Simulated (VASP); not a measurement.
A convergence study with VASP on Ti (hcp): a few settings are varied, all else stays as given below, so the limit is that of these other settings. The cell's lengths are 1 % over those of the tabulated start and one atom is moved, so it is off equilibrium.

```
CELL_PARAMETERS angstrom
      1.48975    -2.58032     0.00000
      1.48975     2.58032     0.00000
      0.00000     0.00000     4.72680
ATOMIC_POSITIONS crystal
  Ti 0.33333 0.66667 0.25000
  Ti 0.68701 0.35367 0.75000
```

Computed with PBE GGA, VASP's PBE PAW potentials (set 64) (plane waves; VASP). The last row used: 900 eV cut-off, 12×12×7 Γ-centred mesh, first-order Methfessel-Paxton smearing of 0.10 eV, potentials Ti_pv.

Energies of different potentials or hybrids have different zeros.

```
setting                    E (eV/atom)  pressure (GPa)  largest force (eV/Å)  plane waves
-------------------------  -----------  --------------  --------------------  -----------
ENCUT = 300, POTCAR Ti_sv      -7.8037           -4.84                 0.094          446
ENCUT = 400, POTCAR Ti_sv      -7.8144           -5.45                 0.093          687
ENCUT = 520, POTCAR Ti_sv      -7.8221           -4.75                 0.093         1014
ENCUT = 700, POTCAR Ti_sv      -7.8224           -4.74                 0.093         1550
ENCUT = 900, POTCAR Ti_sv      -7.8228           -4.70                 0.093         2255
ENCUT = 300, POTCAR Ti         -7.7396           -6.25                 0.085          446
ENCUT = 400, POTCAR Ti         -7.7396           -6.22                 0.085          687
ENCUT = 520, POTCAR Ti         -7.7396           -6.21                 0.085         1014
ENCUT = 700, POTCAR Ti         -7.7395           -6.21                 0.085         1550
ENCUT = 900, POTCAR Ti         -7.7395           -6.21                 0.085         2255
ENCUT = 300, POTCAR Ti_pv      -7.7890           -5.30                 0.092          446
ENCUT = 400, POTCAR Ti_pv      -7.7882           -4.74                 0.092          687
ENCUT = 520, POTCAR Ti_pv      -7.7883           -4.77                 0.092         1014
ENCUT = 700, POTCAR Ti_pv      -7.7887           -4.70                 0.092         1550
ENCUT = 900, POTCAR Ti_pv      -7.7886           -4.70                 0.092         2255
```

Left out are rungs that failed or repeat a setting and relaxations that didn't move; long series are thinned to 24 rows.

The compound is Ti in the hcp structure. The cell was not relaxed at this level, it is distorted from the ideal structure.
